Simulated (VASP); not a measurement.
Output of a VASP run:

### OSZICAR
```
       N       E                     dE             d eps       ncg     rms          rms(c)
DAV:   1     0.309553583498E+03    0.30955E+03   -0.15646E+04  3204   0.184E+03
DAV:   2     0.160542854973E+02   -0.29350E+03   -0.28623E+03  3342   0.443E+02
DAV:   3    -0.895531637960E+01   -0.25010E+02   -0.24735E+02  3802   0.153E+02
DAV:   4    -0.961050839881E+01   -0.65519E+00   -0.65427E+00  3804   0.264E+01
DAV:   5    -0.964252334016E+01   -0.32015E-01   -0.32014E-01  4950   0.488E+00    0.770E+00
DAV:   6    -0.907893939932E+01    0.56358E+00   -0.29777E+00  3470   0.136E+01    0.447E+00
DAV:   7    -0.904217806748E+01    0.36761E-01   -0.16382E-01  3938   0.466E+00    0.253E+00
DAV:   8    -0.902986621772E+01    0.12312E-01   -0.46727E-02  4032   0.271E+00    0.260E-01
DAV:   9    -0.902878453959E+01    0.10817E-02   -0.73590E-03  4398   0.127E+00    0.227E-01
DAV:  10    -0.902895843194E+01   -0.17389E-03   -0.76620E-04  3670   0.306E-01    0.575E-02
DAV:  11    -0.902900827506E+01   -0.49843E-04   -0.46047E-05  4336   0.502E-02    0.180E-02
DAV:  12    -0.902902399102E+01   -0.15716E-04   -0.21092E-05  3052   0.302E-02    0.764E-03
DAV:  13    -0.902902515682E+01   -0.11658E-05   -0.32260E-06  3234   0.157E-02    0.279E-03
DAV:  14    -0.902902516738E+01   -0.10562E-07   -0.42292E-07  2364   0.560E-03
   1 F= -.90290252E+01 E0= -.90288159E+01  d E =-.627800E-03
```

OUTCAR:
```
------------------------ aborting loop because EDIFF is reached ----------------------------------------
  FORCE on cell =-STRESS in cart. coord.  units (eV):
  Direction    XX          YY          ZZ          XY          YZ          ZX
  --------------------------------------------------------------------------------------
  Total        1.3996187      1.3996187      1.3996187      0.0000000      0.0000000     -0.0000000
  in kB       31.5427005     31.5427005     31.5427005      0.0000000      0.0000000     -0.0000000
  external PRESSURE =      31.5427005 kB  Pullay stress =       0.0000000 kB
  volume of cell :       71.09
      direct lattice vectors                 reciprocal lattice vectors
     0.000000000  3.287990000  3.287990000    -0.152068589  0.152068589  0.152068589
     3.287990000  0.000000000  3.287990000     0.152068589 -0.152068589  0.152068589
     3.287990000  3.287990000  0.000000000     0.152068589  0.152068589 -0.152068589
 POSITION                                       TOTAL-FORCE (eV/Angst)
 -----------------------------------------------------------------------------------
      4.93199      4.93199      4.93199         0.000000      0.000000      0.000000
      1.64400      1.64400      1.64400        -0.000000     -0.000000     -0.000000
      0.00000      0.00000      0.00000         0.000000      0.000000      0.000000
 -----------------------------------------------------------------------------------
    total drift:                                0.000000     -0.000000      0.000000
  FREE ENERGIE OF THE ION-ELECTRON SYSTEM (eV)
  ---------------------------------------------------
  free  energy   TOTEN  =        -9.0290251674 eV

  energy  without entropy=       -9.0283973672  energy(sigma->0) =       -9.02881590
```
(Selected blocks of OUTCAR.)

**POSCAR**
```
In2Au
1
    0.0000000000     3.2879900000     3.2879900000
    3.2879900000     0.0000000000     3.2879900000
    3.2879900000     3.2879900000     0.0000000000
In Au
2 1
Direct
  0.7500000000   0.7500000000   0.7500000000
  0.2500000000   0.2500000000   0.2500000000
  0.0000000000   0.0000000000   0.0000000000
```

### Question
Reconstruct the remaining input files.

### Answer
Several could match; the one computed here: the input of the run itself, PBE GGA, plane waves, VASP's PBE PAW potentials (set 64).

### KPOINTS
```
Automatic
0
Gamma
 12 12 12
```

**INCAR**
```
! general
SYSTEM   =  In2Au
PREC     =  Accurate
ENCUT    =  400   ! plane-wave cut-off (eV)
LREAL    =  .False.
LASPH    =  .True.

! electronic loop
EDIFF    =  1E-6   ! SCF stop (eV)
NELM     =  100
ALGO     =  Normal   ! blocked Davidson
LMAXMIX  =  6

! smearing
ISMEAR   =  1   ! Methfessel-Paxton
SIGMA    =  0.1   ! width (eV)

! functional
GGA      =  PE   ! PBE

! ions
ISIF     =  2   ! forces and stress, cell fixed

! output
LWAVE    =  .False.
LCHARG   =  .False.
```

POTCAR, in this order: In_d Au (PBE.64 set). Program: vasp_std.

The structure comes from a computed database's In2Au entry (Fm-3m); how it stands against other phases isn't given here. The cell was not relaxed at this level. The run is one of a series of settings (KPOINTS 12×12×12 Γ-centred mesh against the base run), some of them coarse on purpose. The electron count is odd and the run is not spin-polarised, which forces a metal.
